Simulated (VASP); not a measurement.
# RbZnCl3 (Pm-3m) in VASP: a series of runs

The runs below take RbZnCl3 through single point, relaxation of cell and atoms, with PBEsol.

Everything below comes from runs of VASP 6.6.1. Logs are shortened: lines on timing, memory, paths and dates and some standing lists are left out, and cuts for length are marked.

### Step 1. The cell of the first run

The structure is cubic, space group Pm-3m (No. 221). Conventional cell: a = 4.898 Å, b = 4.898 Å, c = 4.898 Å, α = 90.00°, β = 90.00°, γ = 90.00°. Within 4.6 Å of Rb (site symmetry m-3m) lie 12 Cl at 3.46 Å and 8 Zn at 4.24 Å. Zn (site symmetry m-3m) has 6 Cl at 2.45 Å within 3.2 Å. Within 3.2 Å of Cl (site symmetry 4/mmm) lie 2 Zn at 2.45 Å.

### Step 2. Single point, PBEsol

File INCAR:

```
PREC = Accurate
ENCUT = 520
EDIFF = 1E-6
ISMEAR = 0
SIGMA = 0.01
LREAL = False
LASPH = True
NELM = 80
ALGO = Normal
ISIF = 2
LWAVE = False
LCHARG = False
GGA = PS
NBANDS = 29
```

File KPOINTS:

```
regular mesh
0
Gamma
  6 6 6
```

File POSCAR:

```
RbZnCl3
1.0
    4.8983615262      0.0000000000      0.0000000000
    0.0000000000      4.8983615262      0.0000000000
    0.0000000000      0.0000000000      4.8983615262
Rb Zn Cl
1 1 3
Direct
    0.0000000000      0.0000000000      0.0000000000
    0.5000000000      0.5000000000      0.5000000000
    0.5000000000      0.5000000000      0.0000000000
    0.5000000000      0.0000000000      0.5000000000
    0.0000000000      0.5000000000      0.5000000000
```

Potentials or basis: VASP PAW PBE potentials, release 64 (Rb_sv, Zn, Cl).

On the command line:

```console
cat potpaw_PBE.64/Rb_sv/POTCAR potpaw_PBE.64/Zn/POTCAR potpaw_PBE.64/Cl/POTCAR > POTCAR
mpirun -np 1 vasp_std > vasp.out
```

OUTCAR:

```text
PREC = Accurate
   ENCUT = 520
   EDIFF = 1E-6
   ISMEAR = 0
   LREAL = False
   LASPH = True
   NELM = 80
   ISIF = 2
   GGA = PS

 ion  position               nearest neighbor table
   1  0.000  0.000  0.000-   3 3.46   4 3.46   5 3.46   4 3.46   5 3.46   3 3.46   5 3.46   5 3.46
                             3 3.46   4 3.46   4 3.46   3 3.46   2 4.24   2 4.24   2 4.24   2 4.24
   2  0.500  0.500  0.500-   3 2.45   4 2.45   5 2.45   3 2.45   4 2.45   5 2.45   1 4.24   1 4.24
                             1 4.24   1 4.24   1 4.24   1 4.24   1 4.24   1 4.24
   3  0.500  0.500  0.000-   2 2.45   2 2.45   1 3.46   1 3.46   1 3.46   1 3.46
   4  0.500  0.000  0.500-   2 2.45   2 2.45   1 3.46   1 3.46   1 3.46   1 3.46
   5  0.000  0.500  0.500-   2 2.45   2 2.45   1 3.46   1 3.46   1 3.46   1 3.46

  LATTYP: Found a simple cubic cell.
 ALAT       =     4.8983615262

  Lattice vectors:

 A1 = (   4.8983615262,   0.0000000000,   0.0000000000)
 A2 = (   0.0000000000,   4.8983615262,   0.0000000000)
 A3 = (   0.0000000000,   0.0000000000,   4.8983615262)

Analysis of symmetry for initial positions (statically):
=====================================================================
 Subroutine PRICEL returns:
 Original cell was already a primitive cell.

 Routine SETGRP: Setting up the symmetry group for a
 simple cubic supercell.

 Subroutine GETGRP returns: Found 48 space group operations
 (whereof 48 operations were pure point group operations)
 out of a pool of 48 trial point group operations.

The static configuration has the point symmetry O_h .

Analysis of symmetry for dynamics (positions and initial velocities):
=====================================================================
 Subroutine PRICEL returns:
 Original cell was already a primitive cell.

 Routine SETGRP: Setting up the symmetry group for a
 simple cubic supercell.

 Subroutine GETGRP returns: Found 48 space group operations
 (whereof 48 operations were pure point group operations)
 out of a pool of 48 trial point group operations.

The dynamic configuration has the point symmetry O_h .

 Subroutine INISYM returns: Found 48 space group operations
 (whereof 48 operations are pure point group operations),
 and found     1 'primitive' translations

----------------------------------------------------------------------------------------

                                     Primitive cell

  volume of cell :     117.5310

  direct lattice vectors                    reciprocal lattice vectors
     4.898361526  0.000000000  0.000000000     0.204149897  0.000000000  0.000000000
[... 91 lines left out ...]
   IBRION =     -1    ionic relax: 0-MD 1-quasi-New 2-CG
   NFREE  =      0    steps in history (QN), initial steepest desc. (CG)
   ISIF   =      2    stress and relaxation
   ISYM   =      2    0-nonsym 1-usesym 2-fastsym
   POTIM  = 0.5000    time-step for ionic-motion
   TEBEG  =    0.0;   TEEND  =   0.0 temperature during run
   PSTRESS=    0.0 pullay stress
   NELECT =      42.0000    total number of electrons
   NUPDOWN=      -1.0000    fix difference up-down
   EMIN   =  10.00;   EMAX   =-10.00  energy-range for DOS
   EFERMI =   0.00;   METHOD = LEGACY
   ISMEAR =     0;   SIGMA  =   0.01  broadening in eV -4-tet -1-fermi 0-gaus
   EFERMI_NEDOS =   21; number of points for ismear=-14 and -15
   IALGO  =     38    algorithm
   IMIX   =      4    mixing-type and parameters
     AMIX     =   0.40;   BMIX     =  1.00
     AMIX_MAG =   1.60;   BMIX_MAG =  1.00
  volume/ion in A,a.u.               =      23.51       158.63
  Fermi-wavevector in a.u.,A,eV,Ry     =   1.161735  2.195361 18.362808  1.349628
  Thomas-Fermi vector in A             =   2.298304
   LORBIT       =      0    0 simple, 1 ext, 2 COOP (PROOUT), +10 PAW based schemes
   GGA     = PS    functional components
   LHFCALC =     F    Hartree Fock is set to
   AEXX    =    0.0000 exact exchange contribution
   IVDW    =     0    specifies the selected vdW correction
   LEPSILON=     F    determine dielectric tensor
   LRPA    =     F    only Hartree local field effects (RPA)
 non-spin polarized calculation
 Gauss-broadening in eV      SIGMA  =   0.01
  energy-cutoff  :      520.00
  volume of cell :      117.53
 maximum number of plane-waves:      3188
   NGX = 19   NGY = 19   NGZ = 19

 number of electron      42.0000010 magnetization

 Free energy of the ion-electron system (eV)
  ---------------------------------------------------
  ext. energy  EPLUGINS =         0.00000000
  ---------------------------------------------------
  free energy    TOTEN  =       -15.76756008 eV

  energy without entropy =      -15.76756008  energy(sigma->0) =      -15.76756008

 E-fermi :   0.3270     XC(G=0):  -9.2050

 val. band max:        0.2310367396   @ k =   0.5000   0.5000   0.5000
 cond. band min:       1.7228303246   @ k =   0.0000   0.0000   0.0000
 fundamental gap:      1.4917935850
 Fermi energy:         0.3269777583

 k-point     1 :       0.0000    0.0000    0.0000
  band No.  band energies     occupation
      1     -23.8207      2.00000
      2     -13.7719      2.00000
      3     -12.7380      2.00000
      4     -12.7380      2.00000
      5      -7.9844      2.00000
      6      -7.9844      2.00000
[... 629 lines left out ...]
     28       9.3767      0.00000
     29       9.3767      0.00000

------------------------ aborting loop because EDIFF is reached ----------------------------------------

  FORCE on cell =-STRESS in cart. coord.  units (eV):
  Direction    XX          YY          ZZ          XY          YZ          ZX
  --------------------------------------------------------------------------------------
  -------------------------------------------------------------------------------------
  Total        0.0538605      0.0538605      0.0538605     -0.0000000      0.0000000      0.0000000
  in kB        0.7342238      0.7342238      0.7342238     -0.0000000      0.0000000      0.0000000
  external PRESSURE =       0.7342238 kB  Pullay stress =       0.0000000 kB

 VOLUME and BASIS-vectors are now :
 -----------------------------------------------------------------------------
  energy-cutoff  :      520.00
  volume of cell :      117.53
      direct lattice vectors                 reciprocal lattice vectors
     4.898361526  0.000000000  0.000000000     0.204149897  0.000000000  0.000000000
     0.000000000  4.898361526  0.000000000     0.000000000  0.204149897  0.000000000
     0.000000000  0.000000000  4.898361526     0.000000000  0.000000000  0.204149897

 POSITION                                       TOTAL-FORCE (eV/Angst)
 -----------------------------------------------------------------------------------
      0.00000      0.00000      0.00000         0.000000      0.000000      0.000000
      2.44918      2.44918      2.44918         0.000000      0.000000      0.000000
      2.44918      2.44918      0.00000         0.000000      0.000000      0.000000
      2.44918      0.00000      2.44918         0.000000      0.000000      0.000000
      0.00000      2.44918      2.44918         0.000000      0.000000      0.000000
 -----------------------------------------------------------------------------------
    total drift:                                0.000000      0.000000      0.000000

  FREE ENERGIE OF THE ION-ELECTRON SYSTEM (eV)
  ---------------------------------------------------
  free  energy   TOTEN  =       -15.7675600789 eV

  energy  without entropy=      -15.7675600789  energy(sigma->0) =      -15.76756008
```

It took 33 s on 1 thread of Intel Xeon Platinum 8559C (Emerald Rapids), shared host; peak memory 0.23 GiB.

Results:

```yaml
Free_energy: -15.7676 eV
Pressure: 0.1 GPa
Band_gap_on_the_k_mesh: 1.49 eV, indirect (least direct gap 1.93 eV)
```

Levels at points of the mesh, in eV from the valence-band top:
```
           k point  band 18  band 19  band 20  band 21  band 22  band 23  band 24  band 25
(0.00, 0.00, 0.00)    -0.83    -0.44    -0.44    -0.44     1.49     5.76     6.70     6.70
(0.50, 0.00, 0.00)    -1.02    -1.02    -0.70    -0.70     4.52     7.59     8.16     8.36
(0.50, 0.50, 0.00)    -1.17    -1.17    -0.04    -0.03     6.48     7.38     7.38     8.97
(0.50, 0.50, 0.50)    -0.03     0.00     0.00     0.00     6.19     6.19     6.19     7.11
```

Caveat: the PAW data sets were made with another functional, which shifts forces and pressure a little. A k mesh can miss the band edges.

(Part 1 of 2 ends here.)
